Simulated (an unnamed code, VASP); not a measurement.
## Two plane-wave programs on Nb2NF2

File INCAR:

```
SYSTEM = Nb2NF2
  ALGO = Fast
  DIPOL = 0.5 0.5 0.500
  EDIFF = 1E-6
  ENCUT = 520
  GGA = PE
  IDIPOL = 3
  ISIF = 2
  ISMEAR = 0
  IVDW = 12
  LASPH = .TRUE.
  LCHARG = .FALSE.
  LDIPOL = .TRUE.
  LREAL = .FALSE.
  LWAVE = .FALSE.
  NBANDS = 30
  NELM = 80
  PREC = Accurate
  SIGMA = 0.1
```

File KPOINTS:

```
k-points
0
G
  12 12 1
  0 0 0
```

File POSCAR:

```
Nb2NF2
1.0
    3.4250000000      0.0000000000      0.0000000000
   -1.7125000000      2.9661370080      0.0000000000
    0.0000000000      0.0000000000     34.0000000000
Nb N F
2 1 2
Direct
    0.3333333333      0.6666666667      0.5278650533
    0.6666666667      0.3333333333      0.4721349467
    0.0000000000      0.0000000000      0.5000000000
    0.6666666667      0.3333333333      0.5640735294
    0.3333333333      0.6666666667      0.4359264706
```

Input for the unnamed code:

```yaml
crystal:
  lattice:
    - [3.425, 0.0, 0.0]
    - [-1.7125, 2.966137008, 0.0]
    - [0.0, 0.0, 34.0]
  atoms:
    - { symbol: Nb, position: [0.3333333333, 0.6666666667, 0.5278650533] }
    - { symbol: Nb, position: [0.6666666667, 0.3333333333, 0.4721349467] }
    - { symbol: "N", position: [0.0, 0.0, 0.5] }
    - { symbol: F, position: [0.6666666667, 0.3333333333, 0.5640735294] }
    - { symbol: F, position: [0.3333333333, 0.6666666667, 0.4359264706] }
  periodic: [true, true, false]
basis:
  ecutwfc: 420
kpoints:
  mp_grid: { grid: [12, 12, 1] }
hamiltonian:
  xc: pbe
  dispersion: d3bj
scf:
  occupations: { method: gaussian, width: 0.1 }
output:
  forces: true
  stress: true
  eigenvalues: true
```

Alike in both runs: task single point; functional PBE; dispersion D3(BJ); k mesh 12 × 12 × 1; occupations gaussian, width 0.1 eV; no spin polarisation.

|  | VASP | unnamed code |
| --- | --- | --- |
| version | VASP 6.6.1 | unnamed code |
| potentials or method | VASP PAW PBE potentials, release 64 (Nb_sv, N, F) | scalar-relativistic, plane waves, PAW |
| plane-wave cutoff (eV) | 520 | 420 |
| valence electrons in the cell | 45 | 45 |

|  | VASP | unnamed code | unnamed code less VASP |
| --- | --- | --- | --- |
| gap on the k mesh at the Fermi level (eV) | none | none | - |
| rms of the force components (eV/Å) | 0.161 | 0.155 | -0.0062 |
| work function, face that differs most (eV) | 3.69 | 3.87 | +0.183 |

Atom by atom the forces differ by 0.008 eV/Å (rms over components). A gap of «none» marks a metal or a gap that the smearing closes.

Caveats: an odd number of electrons without spin polarisation forces a metal; a magnetic or distorted state may lie lower.

How long it took:

|  | unnamed code | VASP |
| --- | --- | --- |
| wall time | 13 s | not given |
| run on | 1 thread | 1 core |
| processor | Intel Xeon Platinum 8259CL (Skylake/Cascade Lake) | Intel Xeon 6975P-C (Granite Rapids) |
| launch command | `dft run input.yaml --threads 1 --pin off --max-ram 3072MiB --backend cpu --events-out ev --progress --plain --runs-dir out` | `mpirun -np 1 vasp_std > vasp.out` |

Each run was timed once on a host shared with other jobs, which can slow it. A run may also have computed things that aren't shown. The unnamed code was a development build.
